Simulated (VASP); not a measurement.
A convergence study with VASP on Pd (fcc): one setting is varied, all else stays as given below, so the limit is that of these other settings. Each run relaxes cell and ions from the cell shown.

```
CELL_PARAMETERS angstrom
      0.00000     1.94500     1.94500
      1.94500     0.00000     1.94500
      1.94500     1.94500     0.00000
ATOMIC_POSITIONS crystal
  Pd 0.00000 0.00000 0.00000
```

Method: PBEsol GGA, VASP's PBE PAW potentials (set 64) (plane waves; VASP). The tightest run used: 550 eV cut-off, 21×21×21 Γ-centred mesh, first-order Methfessel-Paxton smearing of 0.10 eV, potentials Pd.

| setting | relaxed volume (Å³/atom) | E (eV/atom) | irreducible k-points |
|---|---|---|---|
| 2×2×2 mesh | 23.107 | -3.4978 | 3 |
| 3×3×3 mesh | 15.499 | -5.1181 | 4 |
| 4×4×4 mesh | 14.509 | -6.1039 | 8 |
| 5×5×5 mesh | 14.710 | -5.7952 | 10 |

**Question.** These are the cheaper rows. Estimate the results at 21×21×21 mesh, and how far the last row shown lies from them.

**Answer.** 
| quantity | tightest run | last row shown is off by |
|---|---|---|
| relaxed volume (Å³/atom) | 14.517 | 0.193 |
| E (eV/atom) | -5.9622 | 0.1670 |

The compound is Pd in the fcc structure.
